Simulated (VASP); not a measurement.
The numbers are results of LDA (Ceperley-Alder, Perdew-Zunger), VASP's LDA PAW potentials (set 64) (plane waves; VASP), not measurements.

The input files of a VASP run:

File POSCAR:
```
Sn
1.0
  4.6560188673   0.0000000000   0.0000000000
  0.0000000000   4.6560188673   0.0000000000
  0.0000000000   0.0000000000   6.2853801946
Sn
4
direct
  0.0000000000   0.0000000000   0.0000000000
  0.5000000000   0.0000000000   0.2500000000
  0.5000000000   0.5000000000   0.5000000000
  0.0000000000   0.5000000000   0.7500000000
```

### INCAR
```
# general
SYSTEM  = Sn
PREC    = Accurate
ENCUT   = 400
LREAL   = .FALSE.
LASPH   = .TRUE.

# electronic loop
EDIFF   = 1E-6
NELM    = 100
ALGO    = Normal
LMAXMIX = 4

# smearing
ISMEAR  = 0
SIGMA   = 0.05

# ions
IBRION  = 2
NSW     = 60
ISIF    = 3
EDIFFG  = -0.02

# output
LWAVE   = .FALSE.
LCHARG  = .FALSE.
```

File KPOINTS:
```
Automatic
0
G
  5 5 3
0 0 0
```

POTCAR, in this order: Sn_d (LDA.64 set). Program: vasp_std.

Output of the run:

File OUTCAR:
```
 ion  position               nearest neighbor table
   1  0.000  0.000  0.000-   2 2.81   4 2.81   4 2.81   2 2.81
   2  0.500  0.000  0.250-   1 2.81   3 2.81   3 2.81   1 2.81
   3  0.500  0.500  0.500-   2 2.81   4 2.81   2 2.81   4 2.81
   4  0.000  0.500  0.750-   1 2.81   3 2.81   1 2.81   3 2.81
  LATTYP: Found a simple tetragonal cell.
 ALAT       =     4.6560188673
 C/A-ratio  =     1.3499473206
 Subroutine PRICEL returns following result:
  LATTYP: Found a body centered tetragonal cell.
 ALAT       =     4.6560188673
 C/A-ratio  =     1.3499473206
 Subroutine GETGRP returns: Found 16 space group operations
The static configuration has the point symmetry D_2d.
 The point group associated with its full space group is D_4h.
The dynamic configuration has the point symmetry D_2d.
 Subroutine INISYM returns: Found 16 space group operations
 Subroutine IBZKPT returns following result:
 Found     12 irreducible k-points:

 Following reciprocal coordinates:
            Coordinates               Weight
  0.000000  0.000000  0.000000      1.000000
  0.200000  0.000000  0.000000      4.000000
  0.400000  0.000000  0.000000      4.000000
  0.200000  0.200000  0.000000      4.000000
  0.400000  0.200000  0.000000      8.000000
  0.400000  0.400000  0.000000      4.000000
  0.000000  0.000000  0.333333      2.000000
  0.200000  0.000000  0.333333      8.000000
  0.400000  0.000000  0.333333      8.000000
  0.200000  0.200000  0.333333      8.000000
  0.400000  0.200000  0.333333     16.000000
  0.400000  0.400000  0.333333      8.000000
   k-points           NKPTS =     12   k-points in BZ     NKDIM =     12   number of bands    NBANDS=     33
   number of dos      NEDOS =    301   number of ions     NIONS =      4
   total plane-waves  NPLWV =  37800
   dimension x,y,z NGX =    30 NGY =   30 NGZ =   42
   dimension x,y,z NGXF=    60 NGYF=   60 NGZF=   84
   ions per type =               4
...
```

### OSZICAR
```
       N       E                     dE             d eps       ncg     rms          rms(c)
DAV:   1     0.507839647211E+03    0.50784E+03   -0.25630E+04   800   0.213E+03
DAV:   2     0.497287228153E+02   -0.45811E+03   -0.45390E+03   792   0.539E+02
DAV:   3    -0.154182721902E+02   -0.65147E+02   -0.64697E+02   947   0.195E+02
DAV:   4    -0.180020394967E+02   -0.25838E+01   -0.25810E+01   858   0.453E+01
DAV:   5    -0.180892908350E+02   -0.87251E-01   -0.87245E-01  1212   0.788E+00    0.466E+00
DAV:   6    -0.179159217825E+02    0.17337E+00   -0.89587E-02   965   0.280E+00    0.268E+00
DAV:   7    -0.178279910465E+02    0.87931E-01   -0.16077E-01   821   0.280E+00    0.210E-01
DAV:   8    -0.178295133253E+02   -0.15223E-02   -0.13577E-02   958   0.114E+00    0.893E-02
DAV:   9    -0.178296966037E+02   -0.18328E-03   -0.49516E-04  1091   0.133E-01    0.311E-02
DAV:  10    -0.178296898933E+02    0.67104E-05   -0.49894E-05   996   0.649E-02    0.791E-03
DAV:  11    -0.178296906160E+02   -0.72268E-06   -0.39540E-06   721   0.133E-02
   1 F= -.17829691E+02 E0= -.17829470E+02  d E =-.178297E+02
       N       E                     dE             d eps       ncg     rms          rms(c)
DAV:   1    -0.178544750120E+02   -0.24785E-01   -0.67049E-01   935   0.791E+00    0.862E-01
DAV:   2    -0.178396344710E+02    0.14841E-01   -0.46896E-02   903   0.338E+00    0.475E-01
DAV:   3    -0.178326919899E+02    0.69425E-02   -0.14509E-02  1025   0.180E+00    0.942E-02
DAV:   4    -0.178327312515E+02   -0.39262E-04   -0.42847E-03   897   0.698E-01    0.282E-02
DAV:   5    -0.178327298701E+02    0.13814E-05   -0.11425E-04  1088   0.108E-01    0.124E-02
DAV:   6    -0.178327301311E+02   -0.26101E-06   -0.20556E-05   934   0.611E-02    0.179E-03
DAV:   7    -0.178327300796E+02    0.51592E-07   -0.68432E-07   431   0.120E-02
   2 F= -.17832730E+02 E0= -.17832501E+02  d E =-.303946E-02
       N       E                     dE             d eps       ncg     rms          rms(c)
DAV:   1    -0.178553940666E+02   -0.22664E-01   -0.66116E-01   935   0.789E+00    0.857E-01
DAV:   2    -0.178406711024E+02    0.14723E-01   -0.46069E-02   902   0.335E+00    0.471E-01
DAV:   3    -0.178338473925E+02    0.68237E-02   -0.14357E-02  1024   0.179E+00    0.939E-02
DAV:   4    -0.178338789516E+02   -0.31559E-04   -0.41967E-03   892   0.691E-01    0.279E-02
DAV:   5    -0.178338778567E+02    0.10949E-05   -0.11644E-04  1121   0.108E-01    0.125E-02
DAV:   6    -0.178338779605E+02   -0.10372E-06   -0.18998E-05   892   0.590E-02    0.185E-03
DAV:   7    -0.178338778857E+02    0.74712E-07   -0.63131E-07   410   0.121E-02
   3 F= -.17833878E+02 E0= -.17833633E+02  d E =-.418727E-02
       N       E                     dE             d eps       ncg     rms          rms(c)
DAV:   1    -0.178740408489E+02   -0.40163E-01   -0.10823E+00   928   0.120E+01    0.113E+00
DAV:   2    -0.178450383323E+02    0.29003E-01   -0.87514E-02   901   0.438E+00    0.562E-01
DAV:   3    -0.178351024092E+02    0.99359E-02   -0.25318E-02  1021   0.218E+00    0.126E-01
DAV:   4    -0.178347503976E+02    0.35201E-03   -0.38647E-03   893   0.613E-01    0.305E-02
DAV:   5    -0.178347455277E+02    0.48699E-05   -0.24090E-04   962   0.147E-01    0.163E-02
DAV:   6    -0.178347455119E+02    0.15745E-07   -0.26739E-05   877   0.559E-02    0.589E-03
DAV:   7    -0.178347451462E+02    0.36573E-06   -0.15849E-06   458   0.143E-02
   4 F= -.17834745E+02 E0= -.17834298E+02  d E =-.867260E-03
```

**OUTCAR**
```
------------------------ aborting loop because EDIFF is reached ----------------------------------------
  FORCE on cell =-STRESS in cart. coord.  units (eV):
  Direction    XX          YY          ZZ          XY          YZ          ZX
  --------------------------------------------------------------------------------------
  Total       -0.0661390     -0.0661390     -0.0571070      0.0000000      0.0000000      0.0000000
  in kB       -0.7788705     -0.7788705     -0.6725082      0.0000000      0.0000000      0.0000000
  external PRESSURE =      -0.7434164 kB  Pullay stress =       0.0000000 kB
  volume of cell :      136.05
      direct lattice vectors                 reciprocal lattice vectors
     4.617755389  0.000000000  0.000000000     0.216555429  0.000000000 -0.000000000
     0.000000000  4.617755389  0.000000000     0.000000000  0.216555429  0.000000000
     0.000000000  0.000000000  6.380295237    -0.000000000  0.000000000  0.156732559
 POSITION                                       TOTAL-FORCE (eV/Angst)
 -----------------------------------------------------------------------------------
      0.00000      0.00000      0.00000        -0.000000     -0.000000     -0.000000
      2.30888      4.61776      1.59507         0.000000      0.000000     -0.000000
      2.30888      2.30888      3.19015        -0.000000     -0.000000      0.000000
      0.00000      2.30888      4.78522         0.000000      0.000000     -0.000000
 -----------------------------------------------------------------------------------
    total drift:                                0.000000      0.000000      0.000000
  FREE ENERGIE OF THE ION-ELECTRON SYSTEM (eV)
  ---------------------------------------------------
  free  energy   TOTEN  =       -17.8347451462 eV

  energy  without entropy=      -17.8338516796  energy(sigma->0) =      -17.83429841

 reached required accuracy - stopping structural energy minimisation
```
(Selected blocks of OUTCAR.)

**CONTCAR**
```
Sn
   1.00000000000000
     4.6177553889334719    0.0000000000000000    0.0000000000000000
     0.0000000000000000    4.6177553889334719    0.0000000000000000
     0.0000000000000000    0.0000000000000000    6.3802952365597090
  Sn
     4
Direct
     0.0000000000000000    0.0000000000000000    0.0000000000000000
     0.5000000000000000    1.0000000000000000    0.2500000000000000
     0.5000000000000000    0.5000000000000000    0.5000000000000000
     0.0000000000000000    0.5000000000000000    0.7500000000000000
```

The compound is Sn in the diamond structure, grey tin, stable below 13 °C. This run relaxes it in a four-atom tetragonal cell, which is cubic diamond only at c/a = √2. The cell starts at c/a = 1.35 and ends still short of √2 (a = 4.618 Å, c = 6.380 Å, space group I4₁/amd). Grey tin is cubic: the distortion is numerical, most likely from the coarse 5×5×3 k-mesh, which lacks cubic symmetry, so a and c are not converged LDA values. The tetragonal symmetry was kept, so distortions that lower it aren't found. The start is the result of an earlier pass.
